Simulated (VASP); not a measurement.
Given:

```xyz
4
Lattice="2.2528 -3.8735 0.0000 2.2528 3.8735 0.0000 0.0000 0.0000 4.6170" Properties=species:S:1:pos:R:3 pbc="T T T"
Ga     2.2528     2.6673     4.2393
Ga     2.2528     1.2062     1.9308
Ga     2.2528    -1.2062     2.6862
Ga     2.2528    -2.6673     0.3777
```

The numbers are results of PBE GGA, VASP's PBE PAW potentials (set 64) (plane waves; VASP), not measurements. Numerical set-up: 480 eV cut-off, 8×8×6 Γ-centred mesh, first-order Methfessel-Paxton smearing of 0.10 eV, potentials Ga_d.

Each row applies one change to this cell, which was relaxed at other settings and keeps the small stress of the first row; at a fixed cut-off the stress holds a Pulay part, so it need not integrate to ΔE exactly. Stress is in GPa, positive when the cell is compressed.

```csv
change,ΔE (meV/atom),σxx,σyy,σzz,"largest shear component, with its sign (GPa)",largest force (eV/Å)
none,0.0,0.57,0.54,0.27,0.00,0.002
isotropic strain of -2.0 % with the ions relaxed,[?],[?],[?],[?],[?],[?]
biaxial strain of -0.5 % in the xz plane,1.1,1.28,0.67,0.97,0.00,0.033
isotropic strain of +3.0 %,17.0,-3.17,-2.93,-3.27,0.00,0.039
isotropic strain of -0.5 %,1.7,1.34,1.38,1.09,0.00,0.007
isotropic strain of +4.0 %,[?],[?],[?],[?],[?],[?]
isotropic strain of +0.5 %,-0.3,-0.17,-0.23,-0.47,0.00,0.005
biaxial strain of +1.0 % in the xz plane with the ions relaxed,0.3,-0.66,0.05,-0.95,0.00,0.007
atom 3 (Ga) moved by 0.100 Å along y,8.0,0.09,1.88,-0.25,-0.46,0.685
```

Q: What belongs in the gaps?

A: 
- isotropic strain of -2.0 % with the ions relaxed, ΔE (meV/atom): 16.1
- isotropic strain of -2.0 % with the ions relaxed, σxx: 3.75
- isotropic strain of -2.0 % with the ions relaxed, σyy: 4.26
- isotropic strain of -2.0 % with the ions relaxed, σzz: 3.92
- isotropic strain of -2.0 % with the ions relaxed, largest shear component, with its sign (GPa): 0.00
- isotropic strain of -2.0 % with the ions relaxed, largest force (eV/Å): 0.005
- isotropic strain of +4.0 %, ΔE (meV/atom): 31.1
- isotropic strain of +4.0 %, σxx: -4.00
- isotropic strain of +4.0 %, σyy: -3.80
- isotropic strain of +4.0 %, σzz: -4.12
- isotropic strain of +4.0 %, largest shear component, with its sign (GPa): 0.00
- isotropic strain of +4.0 %, largest force (eV/Å): 0.048

Failed runs are left out, and for metals the shear rows, which the mesh's noise covers.

The compound is Ga in the alpha structure.
